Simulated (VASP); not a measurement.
# Li (Im-3m) in VASP: further runs, part 2 of 2

VASP 6.6.1. The steps go on from the part before.

## Step 3: Single point, r2SCAN

Contents of POSCAR:

```
Li
1.0
   -1.7379403969      1.7379403969      1.7379403969
    1.7379403969     -1.7379403969      1.7379403969
    1.7379403969      1.7379403969     -1.7379403969
Li
1
Direct
    0.0000000000      0.0000000000      0.0000000000
```

Contents of INCAR.step1:

```
SYSTEM = Li
PREC     = Accurate       ! precision mode
ENCUT    = 520            ! plane-wave cutoff, eV
ISMEAR   = 1              ! smearing method
SIGMA    = 0.3            ! smearing width, eV
LREAL    = .FALSE.        ! projectors in reciprocal space
LASPH    = .TRUE.         ! aspherical terms in the spheres
NELM     = 100            ! most SCF steps
NBANDS   = 8              ! bands
GGA      = PE             ! functional
ALGO     = Normal         ! electronic algorithm
EDIFF    = 1E-4           ! SCF threshold, eV
LWAVE    = .TRUE.         ! write WAVECAR
LCHARG   = .FALSE.        ! write CHGCAR
```

Contents of INCAR.step2:

```
SYSTEM = Li
PREC     = Accurate       ! precision mode
ENCUT    = 520            ! plane-wave cutoff, eV
EDIFF    = 1E-7           ! SCF threshold, eV
ISMEAR   = 1              ! smearing method
SIGMA    = 0.3            ! smearing width, eV
LREAL    = .FALSE.        ! projectors in reciprocal space
LASPH    = .TRUE.         ! aspherical terms in the spheres
NELM     = 100            ! most SCF steps
ALGO     = Normal         ! electronic algorithm
ISIF     = 2              ! what is computed and relaxed
LWAVE    = .FALSE.        ! write WAVECAR
LCHARG   = .TRUE.         ! write CHGCAR
METAGGA  = R2SCAN         ! meta-GGA
LMIXTAU  = .TRUE.       
LELF     = .TRUE.         ! ELF
LVHAR    = .TRUE.       
NBANDS   = 8              ! bands
ISTART   = 1
```

Contents of KPOINTS:

```
Automatic mesh
0
G
  13 13 13
  0 0 0
```

Potentials or basis: VASP PAW PBE potentials, release 64 (Li_sv).

Launch:

```
> cat potpaw_PBE.64/Li_sv/POTCAR > POTCAR
> cp INCAR.step1 INCAR
> mpirun -np 1 vasp_std > vasp.out
> cp INCAR.step2 INCAR
> mpirun -np 1 vasp_std > vasp.out
```

OUTCAR:

```text
SYSTEM = Li
   PREC = Accurate
   ENCUT = 520
   EDIFF = 1E-7
   ISMEAR = 1
   LREAL = .FALSE.
   LASPH = .TRUE.
   NELM = 100
   ISIF = 2
   METAGGA = R2SCAN
   ISTART = 1

 ion  position               nearest neighbor table
   1  0.000  0.000  0.000-

  LATTYP: Found a body centered cubic cell.
 ALAT       =     3.4758807938

  Lattice vectors:

 A1 = (  -1.7379403969,   1.7379403969,   1.7379403969)
 A2 = (   1.7379403969,  -1.7379403969,   1.7379403969)
[... 444 lines left out ...]
      8      22.6086      0.00000

 [... further k-points ...]

------------------------ aborting loop because EDIFF is reached ----------------------------------------

  FORCE on cell =-STRESS in cart. coord.  units (eV):
  Direction    XX          YY          ZZ          XY          YZ          ZX
  --------------------------------------------------------------------------------------
  -------------------------------------------------------------------------------------
  Total       -0.0284927     -0.0284927     -0.0284927      0.0000000      0.0000000      0.0000000
  in kB       -2.1740996     -2.1740996     -2.1740996      0.0000000      0.0000000      0.0000000
  external PRESSURE =      -2.1740996 kB  Pullay stress =       0.0000000 kB

 VOLUME and BASIS-vectors are now :
 -----------------------------------------------------------------------------
  energy-cutoff  :      520.00
  volume of cell :       21.00
      direct lattice vectors                 reciprocal lattice vectors
    -1.737940397  1.737940397  1.737940397     0.000000000  0.287696863  0.287696863
     1.737940397 -1.737940397  1.737940397     0.287696863  0.000000000  0.287696863
     1.737940397  1.737940397 -1.737940397     0.287696863  0.287696863  0.000000000

 POSITION                                       TOTAL-FORCE (eV/Angst)
 -----------------------------------------------------------------------------------
      0.00000      0.00000      0.00000         0.000000      0.000000      0.000000
 -----------------------------------------------------------------------------------
    total drift:                                0.000000      0.000000     -0.000000

  FREE ENERGIE OF THE ION-ELECTRON SYSTEM (eV)
  ---------------------------------------------------
  free  energy   TOTEN  =        -2.3820398506 eV

  energy  without entropy=       -2.3827794673  energy(sigma->0) =       -2.38228639
```

OUTCAR.step1:

```text
SYSTEM = Li
   PREC = Accurate
   ENCUT = 520
   ISMEAR = 1
   LREAL = .FALSE.
   LASPH = .TRUE.
   NELM = 100
[... 481 lines left out ...]
 -----------------------------------------------------------------------------------
      0.00000      0.00000      0.00000         0.000000      0.000000      0.000000
 -----------------------------------------------------------------------------------
    total drift:                                0.000000      0.000000      0.000000

  FREE ENERGIE OF THE ION-ELECTRON SYSTEM (eV)
  ---------------------------------------------------
  free  energy   TOTEN  =        -1.9041270302 eV

  energy  without entropy=       -1.9049620468  energy(sigma->0) =       -1.90440537
```

OSZICAR.step1:

```text
N       E                     dE             d eps       ncg     rms          rms(c)
DAV:   1    -0.566678062987E-01   -0.56668E-01   -0.70280E+02  1360   0.261E+02
DAV:   2    -0.187531079086E+01   -0.18186E+01   -0.17473E+01  1920   0.344E+01
DAV:   3    -0.190549170107E+01   -0.30181E-01   -0.30122E-01  1600   0.345E+00
DAV:   4    -0.190582158254E+01   -0.32988E-03   -0.32988E-03  1992   0.309E-01
DAV:   5    -0.190582215063E+01   -0.56808E-06   -0.56808E-06  1640   0.118E-02    0.233E-01
DAV:   6    -0.190468285483E+01    0.11393E-02   -0.28478E-04  2160   0.673E-02    0.132E-01
DAV:   7    -0.190412749842E+01    0.55536E-03   -0.66683E-04  2112   0.102E-01    0.273E-02
DAV:   8    -0.190412703021E+01    0.46821E-06   -0.58485E-06   768   0.190E-02
   1 F= -.19041270E+01 E0= -.19044054E+01  d E =0.835017E-03
```

Wall time 36 s (1 thread of Intel Xeon Platinum 8559C (Emerald Rapids), shared host); peak memory 0.14 GiB.

Results:

| Quantity | Value |
| --- | --- |
| Free energy | -2.3820 eV |
| Band gap on the k mesh | none (metal or under the smearing width) |

Caveat: the cutoff is under 1.25 times the usual one of these potentials, so pressure, stress and relaxed cells hold a basis-set (Pulay) error; the PAW data sets were made with another functional, which shifts forces and pressure a little.

## Step 4: Single point, r2SCAN

POSCAR is that of step 3.

Contents of INCAR.step1:

```
SYSTEM = Li
PREC = Accurate ; ENCUT = 520
ISMEAR = 1 ; SIGMA = 0.6
LREAL = .FALSE. ; LASPH = .TRUE.
NELM = 60 ; NBANDS = 8
GGA = PE ; ALGO = Normal
EDIFF = 1E-4 ; LWAVE = .TRUE.
LCHARG = .FALSE.
```

Contents of INCAR.step2:

```
SYSTEM = Li
PREC = Accurate ; ENCUT = 520
EDIFF = 1E-7 ; ISMEAR = 1
SIGMA = 0.6 ; LREAL = .FALSE.
LASPH = .TRUE. ; NELM = 60
ALGO = Normal ; ISIF = 2
LWAVE = .FALSE. ; LCHARG = .TRUE.
METAGGA = R2SCAN ; LMIXTAU = .TRUE.
LELF = .TRUE. ; LVHAR = .TRUE.
NBANDS = 8 ; ISTART = 1
```

Contents of KPOINTS:

```
regular mesh
0
G
  13 13 13
  0 0 0
```

Potentials or basis: VASP PAW PBE potentials, release 64 (Li_sv).

Launch:

```
> cat potpaw_PBE.64/Li_sv/POTCAR > POTCAR
> cp INCAR.step1 INCAR
> mpirun -np 1 vasp_std > vasp.out
> cp INCAR.step2 INCAR
> mpirun -np 1 vasp_std > vasp.out
```

OUTCAR:

```text
SYSTEM = Li
   PREC = Accurate
   ENCUT = 520
   EDIFF = 1E-7
   ISMEAR = 1
   LREAL = .FALSE.
   LASPH = .TRUE.
   NELM = 60
   ISIF = 2
   METAGGA = R2SCAN
   ISTART = 1

 ion  position               nearest neighbor table
   1  0.000  0.000  0.000-

  LATTYP: Found a body centered cubic cell.
 ALAT       =     3.4758807938

  Lattice vectors:

 A1 = (  -1.7379403969,   1.7379403969,   1.7379403969)
 A2 = (   1.7379403969,  -1.7379403969,   1.7379403969)
[... 444 lines left out ...]
      8      22.6094      0.00000

 [... further k-points ...]

------------------------ aborting loop because EDIFF is reached ----------------------------------------

  FORCE on cell =-STRESS in cart. coord.  units (eV):
  Direction    XX          YY          ZZ          XY          YZ          ZX
  --------------------------------------------------------------------------------------
  -------------------------------------------------------------------------------------
  Total       -0.0265867     -0.0265867     -0.0265867      0.0000000     -0.0000000      0.0000000
  in kB       -2.0286659     -2.0286659     -2.0286659      0.0000000     -0.0000000      0.0000000
  external PRESSURE =      -2.0286659 kB  Pullay stress =       0.0000000 kB

 VOLUME and BASIS-vectors are now :
 -----------------------------------------------------------------------------
  energy-cutoff  :      520.00
  volume of cell :       21.00
      direct lattice vectors                 reciprocal lattice vectors
    -1.737940397  1.737940397  1.737940397     0.000000000  0.287696863  0.287696863
     1.737940397 -1.737940397  1.737940397     0.287696863  0.000000000  0.287696863
     1.737940397  1.737940397 -1.737940397     0.287696863  0.287696863  0.000000000

 POSITION                                       TOTAL-FORCE (eV/Angst)
 -----------------------------------------------------------------------------------
      0.00000      0.00000      0.00000         0.000000      0.000000      0.000000
 -----------------------------------------------------------------------------------
    total drift:                               -0.000000      0.000000     -0.000000

  FREE ENERGIE OF THE ION-ELECTRON SYSTEM (eV)
  ---------------------------------------------------
  free  energy   TOTEN  =        -2.3816665797 eV

  energy  without entropy=       -2.3800437620  energy(sigma->0) =       -2.38112564
```

It took 39 s on 1 thread of Intel Xeon Platinum 8559C (Emerald Rapids), shared host; peak memory 0.14 GiB.

What came out:

```yaml
Free_energy: -2.3817 eV
Band_gap_on_the_k_mesh: none (metal or under the smearing width)
```

Caveat: the cutoff is under 1.25 times the usual one of these potentials, so pressure, stress and relaxed cells hold a basis-set (Pulay) error; the PAW data sets were made with another functional, which shifts forces and pressure a little.

## Step 5: Overview

| smearing | gap on the mesh (eV) |
| --- | --- |
| methfessel-paxton 0.2 eV | none |
| methfessel-paxton 0.3 eV | none |
| methfessel-paxton 0.6 eV | none |

Alike in all rows: task single point; level r2SCAN; potentials or basis VASP PAW PBE potentials, release 64 (Li_sv); no spin polarisation; cell as given; k mesh 13 × 13 × 13; cutoff (eV) 520.

Every run on the cell as given and a fine mesh finds a metal.

Caveats: the cutoff is under 1.25 times the usual one of these potentials, so pressure, stress and relaxed cells hold a basis-set (Pulay) error; the PAW data sets were made with another functional, which shifts forces and pressure a little.

Total energies depend on the potentials used, so only differences within one code and one set of settings carry meaning.
